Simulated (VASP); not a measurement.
Calculation: PBE GGA, VASP's PBE PAW potentials (set 64) (plane waves; VASP 6.6.1).

Input for VASP

### INCAR
```
SYSTEM = CdS
PREC = Normal
ENCUT = 500
EDIFF = 1E-8
NELM = 1
ALGO = Exact
LREAL = .FALSE.
LASPH = .TRUE.
ISMEAR = 0
SIGMA = 0.01
GGA = PE
LWAVE = .TRUE.
LCHARG = .FALSE.
NBANDS = 120
LOPTICS = .TRUE.
```

File KPOINTS:
```
Automatic mesh
0
Gamma
6 6 6
0 0 0
```

**POSCAR**
```
CdS
5.820
  0.0000000000   0.5000000000   0.5000000000
  0.5000000000   0.0000000000   0.5000000000
  0.5000000000   0.5000000000   0.0000000000
Cd S
1 1
Cartesian
  0.0000000000   0.0000000000   0.0000000000
  0.2500000000   0.2500000000   0.2500000000
```

POTCAR, in this order: Cd_sv_GW S_GW (PBE.64 set). Program: vasp_std. Read from the step before: WAVECAR.

The resulting files:

OUTCAR:
```
 ion  position               nearest neighbor table
   1  0.000  0.000  0.000-   2 2.52   2 2.52   2 2.52   2 2.52
   2  0.250  0.250  0.250-   1 2.52   1 2.52   1 2.52   1 2.52
  LATTYP: Found a face centered cubic cell.
 ALAT       =     5.8200000000
 Subroutine PRICEL returns:
 Original cell was already a primitive cell.
 Subroutine GETGRP returns: Found 24 space group operations
The static configuration has the point symmetry T_d .
The dynamic configuration has the point symmetry T_d .
 Subroutine INISYM returns: Found 24 space group operations
 Subroutine IBZKPT returns following result:
 Found     16 irreducible k-points:

 Following reciprocal coordinates:
            Coordinates               Weight
  0.000000  0.000000  0.000000      1.000000
  0.166667  0.000000  0.000000      8.000000
  0.333333  0.000000  0.000000      8.000000
  0.500000  0.000000  0.000000      4.000000
  0.166667  0.166667  0.000000      6.000000
  0.333333  0.166667  0.000000     24.000000
  0.500000  0.166667  0.000000     24.000000
 -0.333333  0.166667  0.000000     24.000000
 -0.166667  0.166667  0.000000     12.000000
  0.333333  0.333333  0.000000      6.000000
  0.500000  0.333333  0.000000     24.000000
 -0.333333  0.333333  0.000000     12.000000
  0.500000  0.500000  0.000000      3.000000
  0.500000  0.333333  0.166667     24.000000
 -0.333333  0.333333  0.166667     24.000000
 -0.333333  0.500000  0.166667     12.000000
   k-points           NKPTS =     16   k-points in BZ     NKDIM =     16   number of bands    NBANDS=    120
   number of dos      NEDOS =    301   number of ions     NIONS =      2
   total plane-waves  NPLWV =  13824
   dimension x,y,z NGX =    24 NGY =   24 NGZ =   24
   dimension x,y,z NGXF=    48 NGYF=   48 NGZF=   48
   ions per type =               1   1
   PREC   = normal    normal or accurate (medium, high low for compatibility)
   ISTART =      1    job   : 0-new  1-cont  2-samecut
   ICHARG =      0    charge: 1-file 2-atom 10-const
   ISPIN  =      1    spin polarized calculation?
   LNONCOLLINEAR =      F non collinear calculations
   LSORBIT =      F    spin-orbit coupling
   INIWAV =      1    electr: 0-lowe 1-rand  2-diag
   ENCUT  =  500.0 eV  36.75 Ry    6.06 a.u.   7.50  7.50  7.50*2*pi/ulx,y,z
   NELM   =      1;   NELMIN=  2; NELMDL=  0     # of ELM steps
   EDIFF  = 0.1E-07   stopping-criterion for ELM
   LREAL  =      F    real-space projection
   NLSPLINE    = F    spline interpolate recip. space projectors
   LMAXMIX     =    2 max onsite mixed and CHGCAR
   VOSKOWN=      0    Vosko Wilk Nusair interpolation
   EDIFFG = 0.1E-06   stopping-criterion for IOM
   NSW    =      0    number of steps for IOM
   NBLOCK =      1;   KBLOCK =      1    inner block; outer block
   IBRION =     -1    ionic relax: 0-MD 1-quasi-New 2-CG
   NFREE  =      0    steps in history (QN), initial steepest desc. (CG)
   ISIF   =      2    stress and relaxation
   ISYM   =      2    0-nonsym 1-usesym 2-fastsym
   TEIN   =    0.0    initial temperature
   TEBEG  =    0.0;   TEEND  =   0.0 temperature during run
   SMASS  =  -3.00    Nose mass-parameter (am)
   PSTRESS=    0.0 pullay stress
   NELECT =      26.0000    total number of electrons
   EFERMI =   0.00;   METHOD = LEGACY
   ISMEAR =     0;   SIGMA  =   0.01  broadening in eV -4-tet -1-fermi 0-gaus
   IALGO  =     90    algorithm
   LDIAG  =      T    sub-space diagonalisation (order eigenvalues)
   IMIX   =      4    mixing-type and parameters
     AMIX     =   0.40;   BMIX     =  1.00
     AMIX_MAG =   1.60;   BMIX_MAG =  1.00
     AMIN     =   0.10
   GGA     = PE    functional components
   VOSKOWN =     0    Vosko Wilk Nusair interpolation
   LHFCALC =     F    Hartree Fock is set to
...
```

File OSZICAR:
```
       N       E                     dE             d eps       ncg     rms          rms(c)
DIA:   1    -0.618263133849E+01   -0.61826E+01    0.00000E+00     0   0.000E+00
   1 F= -.61826313E+01 E0= -.61826313E+01  d E =0.000000E+00
 imaginary and real dielectric function
```

**OUTCAR**
```


 plasma frequency squared (from intraband transitions) (eV^2)
  --------------------------------------------------------------------------------------
       0.000       0.000       0.000
       0.000       0.000       0.000
       0.000       0.000       0.000

 plasma frequency squared (from interband transitions, int dw w eps(2)(w)) (eV^2)
  --------------------------------------------------------------------------------------
     609.843       0.000       0.000       0.000       0.000      -0.000
       0.000      -0.000     609.843       0.000      -0.000      -0.000
       0.000       0.000      -0.000       0.000     609.843       0.000
```
(Selected blocks of OUTCAR.)

File OUTCAR:
```
 val. band max:        2.9364953230   @ k =   0.0000   0.0000   0.0000

 cond. band min:       4.0920537585   @ k =   0.0000   0.0000   0.0000



 k-point     1 :       0.0000    0.0000    0.0000
  band No.  band energies     occupation
      1     -98.3958      2.00000
      2     -59.4679      2.00000
      3     -59.4679      2.00000
      4     -59.4679      2.00000
      5      -9.4720      2.00000
      6      -4.8123      2.00000
      7      -4.8123      2.00000
      8      -4.8123      2.00000
      9      -4.3230      2.00000
     10      -4.3230      2.00000
     11       2.9365      2.00000
     12       2.9365      2.00000
     13       2.9365      2.00000
     14       4.0921      0.00000
     15       9.4663      0.00000
     16       9.4663      0.00000
     17       9.4663      0.00000
     18      14.3245      0.00000
     19      14.3245      0.00000
     20      14.4179      0.00000
     21      16.2376      0.00000
     22      16.2376      0.00000
     23      16.2376      0.00000
     24      18.5334      0.00000
     25      25.6888      0.00000
     26      25.6888      0.00000
     27      25.6888      0.00000
     28      27.6409      0.00000
     29      27.6409      0.00000
     30      27.6409      0.00000
     31      29.1966      0.00000
     32      29.1966      0.00000
     33      29.1966      0.00000
     34      29.3662      0.00000
     35      29.3662      0.00000
     36      36.7024      0.00000
     37      38.3164      0.00000
     38      38.3164      0.00000
     39      38.4936      0.00000
     40      38.4936      0.00000
     41      38.4936      0.00000
     42      38.7670      0.00000
     43      42.5285      0.00000
     44      42.5285      0.00000
     45      42.5285      0.00000
     46      42.7798      0.00000
     47      42.7798      0.00000
     48      42.7798      0.00000
     49      43.6176      0.00000
     50      43.6176      0.00000
     51      43.6176      0.00000
     52      45.3167      0.00000
...
```

This step reads the orbitals of the step before and does one exact diagonalisation, which adds the empty bands; it is not a self-consistent run of its own.

The compound is CdS in the zinc blende structure, a metastable form; wurtzite is the usual one. The cell was not relaxed at this level.
